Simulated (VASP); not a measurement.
# BaSe4S (I-4) in VASP: single point with PBEsol

Aim: the single point of BaSe4S with PBEsol.

Program: VASP 6.6.1. These are calculated values, not measurements. Logs are shortened: lines on timing, memory, paths and dates and some standing lists are left out, and cuts for length are marked.

## Step 1: The cell of the first run

It takes space group I-4 (No. 82, tetragonal). The conventional cell has a = 6.648 Å, b = 6.648 Å, c = 9.402 Å, α = 90.00°, β = 90.00°, γ = 90.00°. Within 5.0 Å of Ba (site symmetry -4) lie 12 Se at 3.80 to 3.94 Å and 6 S at 4.70 Å. Within 3.0 Å of S (site symmetry -4) lie 4 Se at 2.24 Å. Se (site symmetry 1) has 1 S at 2.24 Å and 3 Se at 2.99 Å within 3.0 Å.

## Step 2: Single point, PBEsol (atoms displaced along a vibrational mode)

Contents of INCAR:

```
SYSTEM = BaSe4S
  ALGO = Normal
  EDIFF = 1E-6
  ENCUT = 520
  GGA = PS
  ISIF = 2
  ISMEAR = 1
  LASPH = .True.
  LCHARG = .False.
  LREAL = .False.
  LWAVE = .False.
  NBANDS = 29
  NELM = 80
  PREC = Accurate
  SIGMA = 0.2
```

Contents of KPOINTS:

```
k-points
0
Gamma
  8 8 8
  0 0 0
```

Contents of POSCAR:

```
BaSe4S
1.0
    0.0000000000      4.7011456415      4.7011456415
    4.7011456415      0.0000000000      4.7011456415
    4.7011456415      4.7011456415      0.0000000000
Ba S Se
1 1 4
Direct
    0.5000000000      0.5000000000      0.5000000000
    0.0000000000      0.0000000000      0.0000000000
    0.1377626498      0.1257297228      0.1497955768
    0.5867120506      0.1497955768      0.1257297228
    0.1257297228      0.5867120506      0.1377626498
    0.1497955768      0.1377626498      0.5867120506
```

Potentials or basis: VASP PAW PBE potentials, release 64 (Ba_sv, S, Se).

The run is started by

```
$ cat potpaw_PBE.64/Ba_sv/POTCAR potpaw_PBE.64/S/POTCAR potpaw_PBE.64/Se/POTCAR > POTCAR
$ mpirun -np 1 vasp_std > vasp.out
```

OUTCAR:

```text
SYSTEM = BaSe4S
   EDIFF = 1E-6
   ENCUT = 520
   GGA = PS
   ISIF = 2
   ISMEAR = 1
   LASPH = .True.
   LREAL = .False.
   NELM = 80
   PREC = Accurate

 ion  position               nearest neighbor table
   1  0.500  0.500  0.500-
   2  0.000  0.000  0.000-   5 2.24   4 2.24   6 2.24   3 2.24
   3  0.138  0.126  0.150-   2 2.24
   4  0.587  0.150  0.126-   2 2.24
   5  0.126  0.587  0.138-   2 2.24
   6  0.150  0.138  0.587-   2 2.24

  LATTYP: Found a face centered cubic cell.
 ALAT       =     9.4022912830

  Lattice vectors:

 A1 = (   0.0000000000,   4.7011456415,   4.7011456415)
 A2 = (   4.7011456415,   0.0000000000,   4.7011456415)
 A3 = (   4.7011456415,   4.7011456415,   0.0000000000)

Analysis of symmetry for initial positions (statically):
=====================================================================
 Subroutine PRICEL returns:
 Original cell was already a primitive cell.

 Routine SETGRP: Setting up the symmetry group for a
 face centered cubic supercell.

 Subroutine GETGRP returns: Found  4 space group operations
 (whereof  4 operations were pure point group operations)
 out of a pool of 48 trial point group operations.

The static configuration has the point symmetry S_4 .

Analysis of symmetry for dynamics (positions and initial velocities):
=====================================================================
 Subroutine PRICEL returns:
 Original cell was already a primitive cell.

 Routine SETGRP: Setting up the symmetry group for a
 face centered cubic supercell.

 Subroutine GETGRP returns: Found  4 space group operations
 (whereof  4 operations were pure point group operations)
 out of a pool of 48 trial point group operations.

The dynamic configuration has the point symmetry S_4 .

 Subroutine INISYM returns: Found  4 space group operations
 (whereof  4 operations are pure point group operations),
 and found     1 'primitive' translations

----------------------------------------------------------------------------------------

                                     Primitive cell

  volume of cell :     207.7979

  direct lattice vectors                    reciprocal lattice vectors
     0.000000000  4.701145642  4.701145642    -0.106357054  0.106357054  0.106357054
[... 95 lines left out ...]
   LREAL  =      F    real-space projection
   EDIFFG = 0.1E-04   stopping-criterion for IOM
   NSW    =      0    number of steps for IOM
   IBRION =     -1    ionic relax: 0-MD 1-quasi-New 2-CG
   NFREE  =      0    steps in history (QN), initial steepest desc. (CG)
   ISIF   =      2    stress and relaxation
   ISYM   =      2    0-nonsym 1-usesym 2-fastsym
   POTIM  = 0.5000    time-step for ionic-motion
   TEBEG  =    0.0;   TEEND  =   0.0 temperature during run
   PSTRESS=    0.0 pullay stress
   NELECT =      40.0000    total number of electrons
   NUPDOWN=      -1.0000    fix difference up-down
   EMIN   =  10.00;   EMAX   =-10.00  energy-range for DOS
   EFERMI =   0.00;   METHOD = LEGACY
   ISMEAR =     1;   SIGMA  =   0.20  broadening in eV -4-tet -1-fermi 0-gaus
   EFERMI_NEDOS =   21; number of points for ismear=-14 and -15
   IALGO  =     38    algorithm
   IMIX   =      4    mixing-type and parameters
     AMIX     =   0.40;   BMIX     =  1.00
     AMIX_MAG =   1.60;   BMIX_MAG =  1.00
  volume/ion in A,a.u.               =      34.63       233.71
  Fermi-wavevector in a.u.,A,eV,Ry     =   0.945252  1.786268 12.156834  0.893502
  Thomas-Fermi vector in A             =   2.073136
   LORBIT       =      0    0 simple, 1 ext, 2 COOP (PROOUT), +10 PAW based schemes
   GGA     = PS    functional components
   LHFCALC =     F    Hartree Fock is set to
   AEXX    =    0.0000 exact exchange contribution
   IVDW    =     0    specifies the selected vdW correction
   LEPSILON=     F    determine dielectric tensor
   LRPA    =     F    only Hartree local field effects (RPA)
 non-spin polarized calculation
 Methfessel and Paxton  Order N= 1 SIGMA  =   0.20
  energy-cutoff  :      520.00
  volume of cell :      207.80
 maximum number of plane-waves:      5642
 NGX is ok and might be reduce to    50
   NGX = 25   NGY = 25   NGZ = 25

 number of electron      40.0000001 magnetization

 Free energy of the ion-electron system (eV)
  ---------------------------------------------------
  ext. energy  EPLUGINS =         0.00000000
  ---------------------------------------------------
  free energy    TOTEN  =       -23.48604814 eV

  energy without entropy =      -23.49210428  energy(sigma->0) =      -23.48806685

 E-fermi :   1.9572     XC(G=0):  -7.8820

 val. band max:        1.9316717319   @ k =   0.1250   0.1250   0.0000
 cond. band min:       1.9666264321   @ k =   0.1250   0.0000   0.0000
 fundamental gap:      0.0349547002
 Fermi energy:         1.9572027985

 k-point     1 :       0.0000    0.0000    0.0000
  band No.  band energies     occupation
      1     -26.8695      2.00000
      2     -14.7714      2.00000
      3     -11.9418      2.00000
      4     -11.9418      2.00000
      5     -11.9407      2.00000
      6     -10.7236      2.00000
[... 757 lines left out ...]
     28       5.2495     -0.00000
     29       5.8935     -0.00000

 [... further k-points ...]

------------------------ aborting loop because EDIFF is reached ----------------------------------------

  FORCE on cell =-STRESS in cart. coord.  units (eV):
  Direction    XX          YY          ZZ          XY          YZ          ZX
  --------------------------------------------------------------------------------------
  -------------------------------------------------------------------------------------
  Total       -0.1353730      0.2281558      0.2281558      0.0000000     -0.0000006     -0.0000000
  in kB       -1.0437622      1.7591426      1.7591426      0.0000000     -0.0000044     -0.0000000
  external PRESSURE =       0.8248410 kB  Pullay stress =       0.0000000 kB

 VOLUME and BASIS-vectors are now :
 -----------------------------------------------------------------------------
  energy-cutoff  :      520.00
  volume of cell :      207.80
      direct lattice vectors                 reciprocal lattice vectors
     0.000000000  4.701145642  4.701145642    -0.106357054  0.106357054  0.106357054
     4.701145642  0.000000000  4.701145642     0.106357054 -0.106357054  0.106357054
     4.701145642  4.701145642  0.000000000     0.106357054  0.106357054 -0.106357054

 POSITION                                       TOTAL-FORCE (eV/Angst)
 -----------------------------------------------------------------------------------
      4.70115      4.70115      4.70115        -0.000000      0.000000      0.000000
      0.00000      0.00000      0.00000        -0.000000      0.000000      0.000000
      1.29528      1.35185      1.23872         0.001149      0.206811     -0.231327
      1.29528      3.34929      3.46243         0.001149     -0.206811      0.231327
      3.40586      1.23872      3.34929        -0.001149     -0.231327     -0.206811
      3.40586      3.46243      1.35185        -0.001149      0.231327      0.206811
 -----------------------------------------------------------------------------------
    total drift:                               -0.000000      0.000000     -0.000001

  FREE ENERGIE OF THE ION-ELECTRON SYSTEM (eV)
  ---------------------------------------------------
  free  energy   TOTEN  =       -23.4860481400 eV

  energy  without entropy=      -23.4921042831  energy(sigma->0) =      -23.48806685
```

OSZICAR:

```text
N       E                     dE             d eps       ncg     rms          rms(c)
DAV:   1     0.242030390305E+03    0.24203E+03   -0.15935E+04  4524   0.113E+03
DAV:   2    -0.118601155168E+01   -0.24322E+03   -0.23610E+03  6047   0.203E+02
DAV:   3    -0.234033179618E+02   -0.22217E+02   -0.21980E+02  5969   0.655E+01
DAV:   4    -0.239807410465E+02   -0.57742E+00   -0.57503E+00  7209   0.971E+00
DAV:   5    -0.239882894880E+02   -0.75484E-02   -0.75462E-02  5972   0.999E-01    0.144E+01
DAV:   6    -0.235089864617E+02    0.47930E+00   -0.14878E+00  5714   0.446E+00    0.967E+00
DAV:   7    -0.234693116221E+02    0.39675E-01   -0.38539E-01  5946   0.284E+00    0.410E+00
DAV:   8    -0.234787132232E+02   -0.94016E-02   -0.67903E-02  6546   0.114E+00    0.466E-01
DAV:   9    -0.234796264270E+02   -0.91320E-03   -0.86065E-03  5820   0.446E-01    0.279E-01
DAV:  10    -0.234835730839E+02   -0.39467E-02   -0.41000E-03  5856   0.252E-01    0.989E-02
DAV:  11    -0.234853237664E+02   -0.17507E-02   -0.13148E-03  6019   0.136E-01    0.416E-02
DAV:  12    -0.234859139198E+02   -0.59015E-03   -0.54499E-04  5840   0.801E-02    0.428E-02
DAV:  13    -0.234860338773E+02   -0.11996E-03   -0.12845E-04  6052   0.351E-02    0.142E-02
DAV:  14    -0.234860450967E+02   -0.11219E-04   -0.11534E-05  5709   0.120E-02    0.211E-03
DAV:  15    -0.234860478746E+02   -0.27779E-05   -0.30820E-06  4764   0.680E-03    0.213E-03
DAV:  16    -0.234860481400E+02   -0.26543E-06   -0.23458E-07  4704   0.200E-03
   1 F= -.23486048E+02 E0= -.23488067E+02  d E =0.605614E-02
```

Wall time 15 min (1 thread of AMD EPYC 7R43 (Zen 3), shared host); peak memory 0.59 GiB.

What came out:

```yaml
Free_energy: -23.4860 eV
Pressure: 0.1 GPa
Largest_force: 0.310 eV/Å
Band_gap_on_the_k_mesh: zero (bands 20 and 21 overlap by 0.39 eV)
```

Forces on the atoms (eV/Å):
```
Ba   0.000  0.000  0.000
S    0.000  0.000  0.000
Se   0.001  0.207 -0.231
Se   0.001 -0.207  0.231
Se  -0.001 -0.231 -0.207
Se  -0.001  0.231  0.207
```

Stress tensor (GPa, compression positive):
```
-0.10  0.00  0.00
 0.00  0.18  0.00
 0.00  0.00  0.18
```

Levels at points of the mesh, in eV from the Fermi level:
| k point | band 16 | band 17 | band 18 | band 19 | band 20 | band 21 | band 22 | band 23 | band 24 | band 25 |
| --- | --- | --- | --- | --- | --- | --- | --- | --- | --- | --- |
| (0.00, 0.00, 0.00) | -1.46 | -1.46 | -1.45 | 0.21 | 0.21 | 0.23 | 1.85 | 1.86 | 1.86 | 1.89 |
| (0.50, 0.00, 0.00) | -2.48 | -2.37 | -0.79 | -0.67 | -0.51 | 0.27 | 2.19 | 2.40 | 2.60 | 2.62 |
| (0.50, 0.50, 0.00) | -2.78 | -1.97 | -1.63 | -0.32 | -0.29 | 0.80 | 1.39 | 2.97 | 3.08 | 3.09 |
| (0.00, 0.50, 0.50) | -2.78 | -1.98 | -1.67 | -0.29 | -0.29 | 0.81 | 1.40 | 2.98 | 3.09 | 3.09 |

Caveat: the cell differs from its parent crystal (atoms displaced along a vibrational mode); semilocal functionals underestimate gaps, and a narrow one can read as zero; the PAW data sets were made with another functional, which shifts forces and pressure a little; spin-orbit coupling is left out, which moves the levels of the heavy elements.

The gap in the log of VASP goes by the Fermi energy; the results here count the filled bands.